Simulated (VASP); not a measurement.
# N in VASP: a series of runs, part 2 of 2

VASP 6.6.1.

### Step 3. Relaxation of the atoms, PBE+D3(BJ)

INCAR reads:

```
ALGO = Normal
EDIFF = 1E-6
EDIFFG = -0.3
ENCUT = 520
GGA = PE
IBRION = 2
ISIF = 2
ISMEAR = -1
IVDW = 12
LASPH = True
LCHARG = False
LREAL = Auto
LWAVE = False
NELM = 80
NSW = 35
PREC = Accurate
SIGMA = 0.05
```

KPOINTS reads:

```
k-points
0
Gamma
  1 1 1
```

POSCAR reads:

```
N
1.0
    8.8620950000      0.0000000000      0.0000000000
    0.0000000000      8.8620950000      0.0000000000
    0.0000000000      0.0000000000      8.8620950000
N
24
Direct
    0.7592647000      0.6199519000      0.3894838000
    0.8728349000      0.6160287000      0.3316522000
    0.6342582000      0.8087217000      0.6967756000
    0.7121653000      0.8266849000      0.7961026000
    0.2907900000      0.2827791000      0.8014095000
    0.2957800000      0.2796122000      0.6740395000
    0.5547160000      0.1967180000      0.0738838000
    0.6787900000      0.1724271000      0.0573410000
    0.1170014000      0.0222873000      0.5625405000
    0.0966063000      0.1251966000      0.4900714000
    0.2531243000      0.6555865000      0.8115577000
    0.3373523000      0.6357676000      0.7179045000
    0.1561582000      0.4985193000      0.2859411000
    0.1804435000      0.3751691000      0.2646570000
    0.1976634000      0.8548286000      0.3308496000
    0.1991679000      0.8790621000      0.2056755000
    0.5558299000      0.8665983000      0.0917238000
    0.4436665000      0.8061282000      0.0871629000
    0.5545499000      0.2758678000      0.4770683000
    0.6781121000      0.2813236000      0.5080632000
    0.9378655000      0.3393048000      0.7171794000
    0.8511239000      0.4107952000      0.7773714000
    0.1196040000      0.8880193000      0.9296770000
    0.0370570000      0.9790047000      0.8955343000
```

Potentials or basis: VASP PAW PBE potentials, release 64 (N).

Launch:

```
> cat potpaw_PBE.64/N/POTCAR > POTCAR
> mpirun -np 1 vasp_gam > vasp.out
```

OUTCAR:

```text
EDIFF = 1E-6
   EDIFFG = -0.3
   ENCUT = 520
   GGA = PE
   IBRION = 2
   ISIF = 2
   ISMEAR = -1
   IVDW = 12
   LASPH = True
   LREAL = Auto
   NELM = 80
   NSW = 35
   PREC = Accurate
 IVDW          = 12

 ion  position               nearest neighbor table
   1  0.759  0.620  0.389-   2 1.13
   2  0.873  0.616  0.332-   1 1.13
   3  0.634  0.809  0.697-   4 1.13
   4  0.712  0.827  0.796-   3 1.13
   5  0.291  0.283  0.801-   6 1.13
   6  0.296  0.280  0.674-   5 1.13
[... 16 lines left out ...]
  23  0.120  0.888  0.930-  24 1.13
  24  0.037  0.979  0.896-  23 1.13

  LATTYP: Found a simple cubic cell.
 ALAT       =     8.8620950000

  Lattice vectors:

 A1 = (   8.8620950000,   0.0000000000,   0.0000000000)
 A2 = (   0.0000000000,   8.8620950000,   0.0000000000)
 A3 = (   0.0000000000,   0.0000000000,   8.8620950000)

Analysis of symmetry for initial positions (statically):
=====================================================================
 Subroutine PRICEL returns:
 Original cell was already a primitive cell.

 Routine SETGRP: Setting up the symmetry group for a
 simple cubic supercell.

 Subroutine GETGRP returns: Found  1 space group operations
 (whereof  1 operations were pure point group operations)
 out of a pool of 48 trial point group operations.

The static configuration has the point symmetry C_1 .

Analysis of symmetry for dynamics (positions and initial velocities):
=====================================================================
 Subroutine PRICEL returns:
 Original cell was already a primitive cell.

 Routine SETGRP: Setting up the symmetry group for a
 simple cubic supercell.

 Subroutine GETGRP returns: Found  1 space group operations
 (whereof  1 operations were pure point group operations)
 out of a pool of 48 trial point group operations.

The dynamic configuration has the point symmetry C_1 .

 Subroutine INISYM returns: Found  1 space group operations
 (whereof  1 operations are pure point group operations),
 and found     1 'primitive' translations

[... 129 lines left out ...]
   ISMEAR =    -1;   SIGMA  =   0.05  broadening in eV -4-tet -1-fermi 0-gaus
   EFERMI_NEDOS =   21; number of points for ismear=-14 and -15
   IALGO  =     38    algorithm
   IMIX   =      4    mixing-type and parameters
     AMIX     =   0.40;   BMIX     =  1.00
     AMIX_MAG =   1.60;   BMIX_MAG =  1.00
  volume/ion in A,a.u.               =      29.00       195.70
  Fermi-wavevector in a.u.,A,eV,Ry     =   0.911169  1.721859 11.295946  0.830229
  Thomas-Fermi vector in A             =   2.035417
   LORBIT       =      0    0 simple, 1 ext, 2 COOP (PROOUT), +10 PAW based schemes
   GGA     = PE    functional components
   LHFCALC =     F    Hartree Fock is set to
   AEXX    =    0.0000 exact exchange contribution
   IVDW    =    12    specifies the selected vdW correction
   LEPSILON=     F    determine dielectric tensor
   LRPA    =     F    only Hartree local field effects (RPA)
 conjugate gradient relaxation of ions
 non-spin polarized calculation
  energy-cutoff  :      520.00
  volume of cell :      696.00
 maximum number of plane-waves:      9403
 NGX is ok and might be reduce to    70
   NGX = 33   NGY = 33   NGZ = 33

--------------------------------------- Ionic step        1  -------------------------------------------

 number of electron     119.9999993 magnetization

 Free energy of the ion-electron system (eV)
  ---------------------------------------------------
  ext. energy  EPLUGINS =         0.00000000
  ---------------------------------------------------
  free energy    TOTEN  =      -198.54235043 eV

  energy without entropy =     -198.54235043  energy(sigma->0) =     -198.54235043

------------------------ aborting loop because EDIFF is reached ----------------------------------------

 Edisp (eV)   -1.00492

 E8    (eV) :    -0.2410
[... 171 lines left out ...]
  FREE ENERGIE OF THE ION-ELECTRON SYSTEM (eV)
  ---------------------------------------------------
  free  energy   TOTEN  =      -199.7269593129 eV

  energy  without entropy=     -199.7269593128  energy(sigma->0) =     -199.72695931

[... ionic steps 4 to 18 ...]

--------------------------------------- Ionic step       19  -------------------------------------------

 number of electron     120.0000007 magnetization

------------------------ aborting loop because EDIFF is reached ----------------------------------------
[... 119 lines left out ...]
--------------------------------------- Ionic step       21  -------------------------------------------

 number of electron     120.0000007 magnetization

 Free energy of the ion-electron system (eV)
  ---------------------------------------------------
  ext. energy  EPLUGINS =         0.00000000
  ---------------------------------------------------
  free energy    TOTEN  =      -199.41784787 eV

  energy without entropy =     -199.41784787  energy(sigma->0) =     -199.41784787

 E-fermi :  -5.6870     XC(G=0):  -5.4987

 val. band max:       -6.9627016326   @ k =   0.0000   0.0000   0.0000
 cond. band min:       0.0818359475   @ k =   0.0000   0.0000   0.0000
 fundamental gap:      7.0445375801
 Fermi energy:        -5.6869871854

 k-point     1 :       0.0000    0.0000    0.0000
  band No.  band energies     occupation
      1     -25.6095      2.00000
      2     -25.5958      2.00000
      3     -25.5794      2.00000
      4     -25.5539      2.00000
      5     -25.5383      2.00000
      6     -25.5090      2.00000
[... 64 lines left out ...]
     71       0.4882      0.00000
     72       0.5572      0.00000
 [bands above 72 left out]

------------------------ aborting loop because EDIFF is reached ----------------------------------------

 Edisp (eV)   -0.99263

 E8    (eV) :    -0.2370
[... 47 lines left out ...]
  FREE ENERGIE OF THE ION-ELECTRON SYSTEM (eV)
  ---------------------------------------------------
  free  energy   TOTEN  =      -200.4104817796 eV

  energy  without entropy=     -200.4104817796  energy(sigma->0) =     -200.41048178

 reached required accuracy - stopping structural energy minimisation
```

It took 27 min on 1 thread of Oxide Virtual Turin-like, shared host; peak memory 0.68 GiB.

What came out:

```yaml
Free_energy: -200.4105 eV
Pressure_after_relaxing: 0.3 GPa
Largest_force_after_relaxing: 0.197 eV/Å
Dispersion_energy_per_atom: -0.041 eV
```

Forces in eV/Å, atoms in the order of the input:
```
N    0.004 -0.001 -0.004
N   -0.046  0.039 -0.017
N    0.018  0.081 -0.097
N    0.071 -0.039  0.003
N    0.036 -0.108  0.101
N    0.021 -0.033  0.037
N   -0.049  0.067  0.015
N    0.081  0.062 -0.024
N   -0.002 -0.057 -0.010
N   -0.155  0.118 -0.031
N   -0.062  0.035  0.020
N    0.000  0.067 -0.064
N    0.046 -0.040  0.003
N    0.032 -0.106 -0.075
N    0.083 -0.036  0.035
N    0.005 -0.012 -0.112
N    0.045 -0.045  0.118
N   -0.061 -0.090 -0.010
N    0.020 -0.021 -0.102
N   -0.017 -0.051 -0.039
N    0.003  0.065  0.066
N   -0.016  0.041  0.049
N   -0.039  0.056  0.041
N   -0.020  0.009  0.095
```

Stress tensor (GPa, compression positive):
```
 0.13  0.02 -0.08
 0.02  0.38  0.17
-0.08  0.17  0.32
```

Final structure:
```
CELL_PARAMETERS angstrom
8.86210 0.00000 0.00000
0.00000 8.86210 0.00000
0.00000 0.00000 8.86210
ATOMIC_POSITIONS crystal
N 0.75158 0.62003 0.39426
N 0.85779 0.62737 0.32760
N 0.63841 0.81480 0.69317
N 0.71652 0.82327 0.79111
N 0.29379 0.27808 0.81189
N 0.30493 0.29196 0.68763
N 0.55819 0.20641 0.07362
N 0.68070 0.18539 0.05589
N 0.10496 0.03112 0.57391
N 0.07827 0.11961 0.48910
N 0.25898 0.62017 0.80112
N 0.34124 0.64149 0.70871
N 0.18097 0.49244 0.28576
N 0.18276 0.37025 0.25699
N 0.20389 0.82136 0.33545
N 0.17754 0.90194 0.24290
N 0.56392 0.85706 0.10312
N 0.47287 0.77929 0.06553
N 0.55547 0.27428 0.46528
N 0.67614 0.27543 0.50006
N 0.93946 0.34566 0.72660
N 0.85200 0.41494 0.78416
N 0.10418 0.90654 0.90851
N 0.01936 0.99750 0.89130
```

Levels at points of the mesh, in eV from the Fermi level:
| k point | band 57 | band 58 | band 59 | band 60 | band 61 | band 62 | band 63 | band 64 |
| --- | --- | --- | --- | --- | --- | --- | --- | --- |
| (0.00, 0.00, 0.00) | -1.54 | -1.47 | -1.40 | -1.28 | 5.77 | 5.85 | 5.89 | 5.92 |

Caveat: the k points lie up to 0.71 Å⁻¹ apart; the standard files for N, O and F lose accuracy on very short bonds; the relaxation stopped at a loose force limit of 0.3 eV/Å, so its end isn't a converged minimum.

### Step 4. Molecular dynamics, PBE+D3(BJ)

INCAR reads:

```
SYSTEM = N
  ALGO = Normal
  EDIFF = 1E-5
  ENCUT = 520
  GGA = PE
  IBRION = 0
  ISIF = 2
  ISMEAR = -1
  ISYM = 0
  IVDW = 12
  LANGEVIN_GAMMA = 20
  LASPH = .TRUE.
  LCHARG = .TRUE.
  LREAL = Auto
  LWAVE = .FALSE.
  MDALGO = 3
  NELM = 100
  NELMIN = 4
  NSW = 40
  POTIM = 1.5
  PREC = Accurate
  RANDOM_SEED = 751956 0 0
  SIGMA = 0.05
  TEBEG = 250.0
  TEEND = 250.0
```

KPOINTS reads:

```
k-points
0
G
  1 1 1
  0 0 0
```

POSCAR reads:

```
N
1.0
    8.8620950000      0.0000000000      0.0000000000
    0.0000000000      8.8620950000      0.0000000000
    0.0000000000      0.0000000000      8.8620950000
N
24
Direct
    0.7974658100      0.5915199100      0.3989286700
    0.8740604600      0.6258356800      0.3070663100
    0.6583216600      0.8854897100      0.6375895700
    0.7192119600      0.8352291300      0.7336431100
    0.2916621900      0.2526381300      0.8444860200
    0.2993088700      0.2353590500      0.7214616700
    0.5887967300      0.2084988300      0.0739795400
    0.7096340700      0.2372420400      0.0833557800
    0.0044502600      0.0629438200      0.5458456300
   -0.0182224000      0.1594250400      0.4707595100
    0.2360759400      0.6328243600      0.7594552900
    0.3447660500      0.6614952800      0.7061236900
    0.2342223100      0.4380736400      0.2343230700
    0.1986239000      0.3209391900      0.2123598500
    0.2138271800      0.8045161700      0.3710660600
    0.2438351100      0.8789383000      0.2759916900
    0.5874839200      0.8116606500      0.1084143000
    0.5222125400      0.7183290400      0.0585122500
    0.5451606100      0.2686057900      0.4419693600
    0.6306047800      0.2532861100      0.5311078400
    0.9266388900      0.4070358900      0.7669701700
    0.8272012900      0.4665184500      0.8120401700
    0.0915007000      0.9366059100      0.9340218800
   -0.0129176200      1.0033724800      0.9441941500
```

Potentials or basis: VASP PAW PBE potentials, release 64 (N).

Launch:

```
> cat potpaw_PBE.64/N/POTCAR > POTCAR
> mpirun -np 1 vasp_gam > vasp.out
```

OUTCAR:

```text
SYSTEM = N
   EDIFF = 1E-5
   ENCUT = 520
   GGA = PE
   IBRION = 0
   ISIF = 2
   ISMEAR = -1
   ISYM = 0
   IVDW = 12
   LASPH = .TRUE.
   LREAL = Auto
   NELM = 100
   NELMIN = 4
   NSW = 40
   POTIM = 1.5
   PREC = Accurate
   TEBEG = 250.0
 IVDW          = 12

 ion  position               nearest neighbor table
   1  0.797  0.592  0.399-   2 1.10
   2  0.874  0.626  0.307-   1 1.10
   3  0.658  0.885  0.638-   4 1.10
   4  0.719  0.835  0.734-   3 1.10
   5  0.292  0.253  0.844-   6 1.10
   6  0.299  0.235  0.721-   5 1.10
[... 16 lines left out ...]
  23  0.092  0.937  0.934-  24 1.10
  24  0.987  0.003  0.944-  23 1.10

IMPORTANT INFORMATION: All symmetrisations will be switched off!
NOSYMM: (Re-)initialisation of all symmetry stuff for point group C_1.

----------------------------------------------------------------------------------------

                                     Primitive cell

  volume of cell :     695.9999

  direct lattice vectors                    reciprocal lattice vectors
     8.862095000  0.000000000  0.000000000     0.112840135  0.000000000  0.000000000
     0.000000000  8.862095000  0.000000000     0.000000000  0.112840135  0.000000000
     0.000000000  0.000000000  8.862095000     0.000000000  0.000000000  0.112840135

  length of vectors
     8.862095000  8.862095000  8.862095000     0.112840135  0.112840135  0.112840135

  position of ions in fractional coordinates (direct lattice)
     0.797465810  0.591519910  0.398928670
     0.874060460  0.625835680  0.307066310
     0.658321660  0.885489710  0.637589570
     0.719211960  0.835229130  0.733643110
     0.291662190  0.252638130  0.844486020
     0.299308870  0.235359050  0.721461670
[... 16 lines left out ...]
     0.091500700  0.936605910  0.934021880
     0.987082380  0.003372480  0.944194150

  ion indices of the primitive-cell ions
   primitive index   ion index
[... 89 lines left out ...]
   IALGO  =     38    algorithm
   IMIX   =      4    mixing-type and parameters
     AMIX     =   0.40;   BMIX     =  1.00
     AMIX_MAG =   1.60;   BMIX_MAG =  1.00
  volume/ion in A,a.u.               =      29.00       195.70
  Fermi-wavevector in a.u.,A,eV,Ry     =   0.911169  1.721859 11.295946  0.830229
  Thomas-Fermi vector in A             =   2.035417
   LORBIT       =      0    0 simple, 1 ext, 2 COOP (PROOUT), +10 PAW based schemes
   GGA     = PE    functional components
   LHFCALC =     F    Hartree Fock is set to
   AEXX    =    0.0000 exact exchange contribution
   IVDW    =    12    specifies the selected vdW correction
   LEPSILON=     F    determine dielectric tensor
   LRPA    =     F    only Hartree local field effects (RPA)
 molecular dynamics for ions
 non-spin polarized calculation
  energy-cutoff  :      520.00
  volume of cell :      696.00
 maximum number of plane-waves:      9403
 NGX is ok and might be reduce to    70
   NGX = 33   NGY = 33   NGZ = 33

--------------------------------------- Ionic step        1  -------------------------------------------

 number of electron     120.0000004 magnetization

 Free energy of the ion-electron system (eV)
  ---------------------------------------------------
  ext. energy  EPLUGINS =         0.00000000
  ---------------------------------------------------
  free energy    TOTEN  =      -199.83178134 eV

  energy without entropy =     -199.83178134  energy(sigma->0) =     -199.83178134

------------------------ aborting loop because EDIFF is reached ----------------------------------------

 Edisp (eV)   -0.94955

 E8    (eV) :    -0.2199
[... 197 lines left out ...]
  ENERGY OF THE ELECTRON-ION-THERMOSTAT SYSTEM (eV)
  ---------------------------------------------------
% ion-electron   TOTEN  =      -200.833473  see above
  kinetic energy EKIN   =         0.713355
  kin. lattice  EKIN_LAT=         0.000000  (temperature  229.95 K)
  nose potential ES     =         0.000000
  nose kinetic   EPS    =         0.000000
  ---------------------------------------------------
  total energy   ETOTAL =      -200.120118 eV

[... ionic steps 4 to 37 ...]

--------------------------------------- Ionic step       38  -------------------------------------------

 number of electron     120.0000007 magnetization

------------------------ aborting loop because EDIFF is reached ----------------------------------------
[... 139 lines left out ...]
--------------------------------------- Ionic step       40  -------------------------------------------

 number of electron     119.9999999 magnetization

 Free energy of the ion-electron system (eV)
  ---------------------------------------------------
  ext. energy  EPLUGINS =         0.00000000
  ---------------------------------------------------
  free energy    TOTEN  =      -199.69975680 eV

  energy without entropy =     -199.69975680  energy(sigma->0) =     -199.69975680

 E-fermi :  -5.9408     XC(G=0):  -5.5453

 val. band max:       -7.2157782197   @ k =   0.0000   0.0000   0.0000
 cond. band min:      -0.0107425077   @ k =   0.0000   0.0000   0.0000
 fundamental gap:      7.2050357121
 Fermi energy:        -5.9408000247

 k-point     1 :       0.0000    0.0000    0.0000
  band No.  band energies     occupation
      1     -25.6013      2.00000
      2     -25.5393      2.00000
      3     -25.5128      2.00000
      4     -25.4964      2.00000
      5     -25.4135      2.00000
      6     -25.4034      2.00000
[... 64 lines left out ...]
     71       0.4477      0.00000
     72       0.4817      0.00000
 [bands above 72 left out]

------------------------ aborting loop because EDIFF is reached ----------------------------------------

 Edisp (eV)   -0.95923

 E8    (eV) :    -0.2236
[... 53 lines left out ...]
  ENERGY OF THE ELECTRON-ION-THERMOSTAT SYSTEM (eV)
  ---------------------------------------------------
% ion-electron   TOTEN  =      -200.658987  see above
  kinetic energy EKIN   =         0.778284
  kin. lattice  EKIN_LAT=         0.000000  (temperature  250.88 K)
  nose potential ES     =         0.000000
  nose kinetic   EPS    =         0.000000
  ---------------------------------------------------
  total energy   ETOTAL =      -199.880703 eV
```

Run time: 30 min. Hardware: 1 thread of Oxide Virtual Turin-like, shared host; peak memory 0.74 GiB.

Results:

* Dispersion energy per atom: -0.040 eV

Step by step:
```tsv
step	potential energy change (eV)	largest force (eV/Å)	pressure (GPa)	volume (Å³)	temperature (K)
1	0.0000	1.7590	1.44	696.00	244
2	-0.0363	3.2329	0.80	696.00	236
3	-0.0521	2.5019	-0.37	696.00	230
4	-0.0143	2.4432	-1.42	696.00	226
5	0.0119	2.6997	-1.76	696.00	218
6	-0.0080	2.7334	-1.27	696.00	209
7	-0.0226	2.3873	-0.25	696.00	202
8	-0.0026	3.2163	0.85	696.00	208
9	0.0261	3.3110	1.45	696.00	221
10	0.0378	3.6885	1.32	696.00	226
11	0.0104	3.1077	0.41	696.00	253
12	0.0170	3.5281	-0.86	696.00	266
13	0.0636	3.6578	-1.82	696.00	252
14	0.0701	2.8676	-1.98	696.00	249
15	0.0337	2.7376	-1.40	696.00	241
16	0.0001	2.5218	-0.29	696.00	244
17	0.0296	4.1302	0.83	696.00	239
18	0.0735	3.5071	1.59	696.00	227
19	0.0628	2.9219	1.37	696.00	248
20	0.0425	3.0218	0.36	696.00	264
21	0.0624	3.7443	-0.93	696.00	248
22	0.1201	3.8448	-1.95	696.00	233
23	0.1444	3.4126	-2.22	696.00	230
24	0.1329	3.8954	-1.78	696.00	233
25	0.0765	2.9373	-0.75	696.00	253
26	0.0422	3.5472	0.44	696.00	258
27	0.0759	2.7084	1.28	696.00	256
28	0.1841	5.2561	1.52	696.00	234
29	0.2002	4.8893	0.98	696.00	225
30	0.1150	3.0903	-0.14	696.00	246
31	0.1042	2.7354	-1.32	696.00	258
32	0.1813	3.9144	-1.91	696.00	241
33	0.2108	4.0563	-1.60	696.00	237
34	0.1977	3.8033	-0.78	696.00	247
35	0.1494	3.7028	0.17	696.00	261
36	0.1164	3.2268	0.91	696.00	262
37	0.1398	4.2202	1.18	696.00	255
38	0.1537	3.6134	0.81	696.00	262
39	0.1511	3.9236	-0.05	696.00	257
40	0.1223	3.1192	-0.96	696.00	251
```

Caveat: the k points lie up to 0.71 Å⁻¹ apart; the standard files for N, O and F lose accuracy on very short bonds.
